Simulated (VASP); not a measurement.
Given:

```yaml
crystal:
  lattice:
    - [2.06295, -3.57314, 0.00000]
    - [2.06295, 3.57314, 0.00000]
    - [0.00000, 0.00000, 6.70342]
  atoms:
    - { symbol: Cd, position: [0.66667, 0.33333, 0.50002] }
    - { symbol: Cd, position: [0.33333, 0.66667, 0.00002] }
    - { symbol: S, position: [0.66667, 0.33333, 0.87698] }
    - { symbol: S, position: [0.33333, 0.66667, 0.37698] }
```

Computed with PBEsol GGA, VASP's PBE PAW potentials (set 64) (plane waves; VASP). Run with 480 eV cut-off, 12×12×6 Γ-centred mesh, Gaussian smearing of 0.050 eV, potentials Cd S.

Each row applies one change to this cell, which was relaxed at other settings and keeps the small stress of the first row; at a fixed cut-off the stress holds a Pulay part, so it need not integrate to ΔE exactly. Stress is in GPa, positive when the cell is compressed; gaps are those on the k-mesh, and 0.00 means metallic.

```tsv
change	ΔE (meV/atom)	σxx	σyy	σzz	largest shear component, with its sign (GPa)	gap (eV)
none	0.0	0.35	0.35	0.41	0.00	1.10
atom 4 (S) moved by 0.020 Å along x	0.3	0.37	0.36	0.42	0.22	1.10
atom 4 (S) moved by -0.020 Å along x	0.3	0.37	0.36	0.42	-0.22	1.10
atom 4 (S) moved by 0.040 Å along x	1.2	0.40	0.37	0.43	0.45	1.10
atom 4 (S) moved by -0.040 Å along x	1.2	0.40	0.37	0.43	-0.45	1.10
atom 4 (S) moved by 0.070 Å along x	3.6	0.49	0.41	0.44	0.79	1.10
atom 4 (S) moved by -0.070 Å along x	3.6	0.49	0.41	0.44	-0.79	1.10
atom 4 (S) moved by 0.100 Å along x	7.3	0.62	0.46	0.46	1.14	1.10
atom 4 (S) moved by -0.100 Å along x	7.3	0.62	0.46	0.46	-1.14	1.10
atom 4 (S) moved by 0.140 Å along x	14.4	0.87	0.56	0.50	1.61	1.10
atom 4 (S) moved by -0.140 Å along x	14.4	0.87	0.56	0.50	-1.61	1.10
atom 4 (S) moved by 0.180 Å along x	24.0	1.20	0.68	0.55	2.10	1.10
atom 4 (S) moved by -0.180 Å along x	24.0	1.20	0.68	0.55	-2.10	1.10
```

Failed runs are left out, and for metals the shear rows, which the mesh's noise covers.

The compound is CdS in the wurtzite structure.
